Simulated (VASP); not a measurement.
# ZrO₂: training a force field on the fly

ZrO₂, molecule in box, 3 atoms in the cell. PBE, machine-learned force field trained on the fly; PAW potentials O, Zr_sv (PBE set).

## Input

INCAR.step1:
```
ALGO = Fast
ANDERSEN_PROB = 0.1
EDIFF = 1E-5
ENCUT = 400
IBRION = 0
ISIF = 2
ISMEAR = 0
ISYM = 0
LCHARG = F
LREAL = F
LWAVE = F
MDALGO = 1
ML_CTIFOR = 1E-6
ML_ICRITERIA = 0
ML_LMLFF = T
ML_MODE = train
ML_NMDINT = 1
ML_WTSIF = 1E-10
NELM = 100
NELMIN = 4
NSW = 160
POTIM = 0.7
PREC = Normal
RANDOM_SEED = 150040 0 0
SIGMA = 0.05
TEBEG = 300
```

INCAR.step2:
```
ALGO = Fast
EDIFF = 1E-5
ENCUT = 400
IBRION = 0
ISIF = 2
ISMEAR = 0
ISYM = 0
LANGEVIN_GAMMA = 10 10
LCHARG = F
LREAL = F
LWAVE = F
MDALGO = 3
ML_CTIFOR = 0.02
ML_LMLFF = T
ML_MODE = train
ML_NMDINT = 2
ML_WTSIF = 1E-10
NELM = 100
NELMIN = 4
NSW = 2500
POTIM = 0.7
PREC = Normal
RANDOM_SEED = 283677 0 0
SIGMA = 0.05
TEBEG = 180
TEEND = 375
```

INCAR.step3:
```
ALGO = Fast
EDIFF = 1E-5
ENCUT = 400
ISMEAR = 0
ISYM = 0
LCHARG = F
LREAL = F
LWAVE = F
ML_LMLFF = T
ML_MODE = refit
NELM = 100
NELMIN = 4
PREC = Normal
SIGMA = 0.05
```

INCAR.step4:
```
ENCUT = 400
IBRION = -1
ISMEAR = 0
ISYM = 0
LCHARG = F
LWAVE = F
ML_LMLFF = T
ML_MODE = run
NSW = 0
NWRITE = 2
PREC = Normal
SIGMA = 0.05
```

INCAR.step5:
```
ALGO = Fast
EDIFF = 1E-5
ENCUT = 400
ISMEAR = 0
ISYM = 0
LCHARG = F
LREAL = F
LWAVE = F
NELM = 100
NELMIN = 4
PREC = Normal
SIGMA = 0.05
```

INCAR.step6:
```
EDIFFG = -2E-4
ENCUT = 400
IBRION = 2
ISIF = 2
ISMEAR = 0
ISYM = 0
LCHARG = F
LWAVE = F
ML_LMLFF = T
ML_MODE = run
NSW = 300
NWRITE = 0
PREC = Normal
SIGMA = 0.05
```

INCAR.step9:
```
ENCUT = 400
IBRION = 5
ISMEAR = 0
ISYM = 0
LCHARG = F
LWAVE = F
ML_LMLFF = T
ML_MODE = run
NFREE = 2
NSW = 1
NWRITE = 0
POTIM = 0.01
PREC = Normal
SIGMA = 0.05
```

KPOINTS:
```
k-points
0
Gamma
  1 1 1
```

POSCAR.step1:
```
ZrO2
1.0
    8.0000000000      0.0000000000      0.0000000000
    0.0000000000      8.5000000000      0.0000000000
    0.0000000000      0.0000000000      7.5000000000
O Zr
2 1
Direct
    0.6035937500      0.6190176500      0.5752333300
    0.3964062500      0.3809823500      0.4247666700
    0.5653437500      0.4149941200      0.5703533400
```

Commands (each step's output is kept before the next begins):
```
cat potpaw_PBE.64/O/POTCAR potpaw_PBE.64/Zr_sv/POTCAR > POTCAR
cp INCAR.step1 INCAR
cp POSCAR.step1 POSCAR
mpirun -np 4 vasp_gam > vasp.out
cp ML_ABN ../ML_AB
cp CONTCAR POSCAR
cp ../ML_AB ML_AB
cp INCAR.step2 INCAR
mpirun -np 4 vasp_gam > vasp.out
cp ML_ABN ../ML_AB
cp CONTCAR POSCAR
cp ../ML_AB ML_AB
cp INCAR.step3 INCAR
mpirun -np 4 vasp_gam > vasp.out
cp ML_FFN ../ML_FF
cp ../ML_FF ML_FF
rm ML_AB
cp INCAR.step4 INCAR
mpirun -np 4 vasp_gam > vasp.out
cp INCAR.step5 INCAR
mpirun -np 4 vasp_gam > vasp.out
cp INCAR.step6 INCAR
mpirun -np 4 vasp_gam > vasp.out
cp CONTCAR ../POSCAR.min
cp CONTCAR POSCAR
cp INCAR.step5 INCAR
mpirun -np 4 vasp_gam > vasp.out
cp INCAR.step4 INCAR
mpirun -np 4 vasp_gam > vasp.out
cp INCAR.step9 INCAR
mpirun -np 4 vasp_gam > vasp.out
# HESSEMAT: energy, positions and Cartesian Hessian from this step
cp HESSEMAT ../HESSEMAT
```

## Result

- Force error of the fit (eV/Å): 0.035
- Energy error of the fit (eV/atom): 0.0007
- DFT steps: 176

The training runs are MD at 180 to 375 K, 1.9 ps in all.

Between the relaxed minimum and a frame of the training run, the force field gives 0.073 eV and DFT -0.005 eV.

So the force field is off by 0.08 eV there.

ML_LOGFILE.step1:
```
# STATUS This line describes the overall status of each step.
# STATUS
# STATUS nstep ..... MD time step or input structure counter
# STATUS state ..... One-word description of step action
# STATUS             - "accurate"  (1) : Errors are low, force field is used
# STATUS             - "threshold" (2) : Errors exceeded threshold, structure is sampled from ab initio
# STATUS             - "learning"  (3) : Stored configurations are used for training force field
# STATUS             - "critical"  (4) : Errors are high, ab initio sampling and learning is enforced
# STATUS             - "predict"   (5) : Force field is used in prediction mode only, no error checking
# STATUS             - "predfast"  (6) : Prediction mode only, no error checking, no error estimates
# STATUS             - "interval"  (7) : Errors exceeded threshold, but too close to last sampling (ML_NMDINT)
# STATUS is ........ Integer representation of above one-word description (integer in parenthesis)
# STATUS doabin .... Perform ab initio calculation (T/F)
# STATUS iff ....... Force field available (T/F, False after startup hints to possible convergence problems)
[... 34 lines left out ...]
BEEF                  157   7.19185941E-06   2.33083225E-03   1.30919510E-03   1.00000000E-06   6.76553485E-02   4.07720105E-02
BEEF                  158   7.27338173E-06   2.16168087E-03   1.21990399E-03   1.00000000E-06   6.84156587E-02   4.11001927E-02
BEEF                  159   7.28618963E-06   1.99211238E-03   1.12411711E-03   1.00000000E-06   6.84326893E-02   4.09629815E-02
BEEF                  160   7.30199849E-06   1.83288676E-03   1.02974543E-03   1.00000000E-06   7.06733302E-02   4.22475360E-02
ERR                   157   9.23344544E-05   8.44888191E-03   3.98355576E+00
ERR                   158   9.39359791E-05   8.58750776E-03   3.99453676E+00
ERR                   159   9.34409766E-05   8.63330307E-03   3.99125987E+00
ERR                   160   9.69068063E-05   9.14816911E-03   4.01981778E+00
```

ML_LOGFILE.step2:
```
# STATUS This line describes the overall status of each step.
# STATUS
# STATUS nstep ..... MD time step or input structure counter
# STATUS state ..... One-word description of step action
# STATUS             - "accurate"  (1) : Errors are low, force field is used
# STATUS             - "threshold" (2) : Errors exceeded threshold, structure is sampled from ab initio
# STATUS             - "learning"  (3) : Stored configurations are used for training force field
# STATUS             - "critical"  (4) : Errors are high, ab initio sampling and learning is enforced
# STATUS             - "predict"   (5) : Force field is used in prediction mode only, no error checking
# STATUS             - "predfast"  (6) : Prediction mode only, no error checking, no error estimates
# STATUS             - "interval"  (7) : Errors exceeded threshold, but too close to last sampling (ML_NMDINT)
# STATUS is ........ Integer representation of above one-word description (integer in parenthesis)
# STATUS doabin .... Perform ab initio calculation (T/F)
# STATUS iff ....... Force field available (T/F, False after startup hints to possible convergence problems)
[... 34 lines left out ...]
BEEF                 2497   1.31304132E-04   9.82527128E-03   5.35144998E-03   2.00000000E-02   9.01094829E-02   4.94002785E-02
BEEF                 2498   1.30987804E-04   9.72463885E-03   5.32331979E-03   2.00000000E-02   9.02987054E-02   4.94274659E-02
BEEF                 2499   1.30835025E-04   9.63757204E-03   5.30248904E-03   2.00000000E-02   9.04915448E-02   4.94716407E-02
BEEF                 2500   1.30892342E-04   9.56540416E-03   5.29114654E-03   2.00000000E-02   9.06221105E-02   4.95311908E-02
ERR                     0   9.67296533E-05   9.13781668E-03   4.02342827E+00
ERR                  1299   1.04299044E-04   7.94396458E-03   3.83590663E+00
ERR                  1898   1.10007629E-04   8.03881432E-03   3.99865010E+00
ERR                  2379   8.86221134E-05   8.64800688E-03   3.95407000E+00
```

ML_LOGFILE.step3:
```
# STATUS This line describes the overall status of each step.
# STATUS
# STATUS nstep ..... MD time step or input structure counter
# STATUS state ..... One-word description of step action
# STATUS             - "accurate"  (1) : Errors are low, force field is used
# STATUS             - "threshold" (2) : Errors exceeded threshold, structure is sampled from ab initio
# STATUS             - "learning"  (3) : Stored configurations are used for training force field
# STATUS             - "critical"  (4) : Errors are high, ab initio sampling and learning is enforced
# STATUS             - "predict"   (5) : Force field is used in prediction mode only, no error checking
# STATUS             - "predfast"  (6) : Prediction mode only, no error checking, no error estimates
# STATUS             - "interval"  (7) : Errors exceeded threshold, but too close to last sampling (ML_NMDINT)
# STATUS is ........ Integer representation of above one-word description (integer in parenthesis)
# STATUS doabin .... Perform ab initio calculation (T/F)
# STATUS iff ....... Force field available (T/F, False after startup hints to possible convergence problems)
[... 19 lines left out ...]
# BEEF bee_max_stress ... Bayesian error estimate of stresses (max) (kB)
# BEEF bee_ave_stress ... Bayesian error estimate of stresses (average) (kB)
# BEEF              nstep       bee_energy    bee_max_force    bee_ave_force        threshold   bee_max_stress   bee_ave_stress
# BEEF                  2                3                4                5                6                7                8
# SPRSC This line shows the results of sparsification regarding the number
# SPRSC of reference structures and local reference configurations.
# SPRSC
STATUS                  0  learning  3      T      F         0         0
STATUS                  1  accurate  1      F      T         1         1
SPRSC                   0       175       175 O         36        36 Zr        17        17
ERR                     0   6.99814226E-04   3.45664490E-02   3.32651491E-01
```

Limits: the refit leaves out ML_WTSIF, which the training sets, so it also fits the stress of the vacuum and its force errors grow; set it there too.

VASP 6.6.1 took 242 s on 4 cores (Intel Xeon Platinum 8488C (Sapphire Rapids)), a shared host.
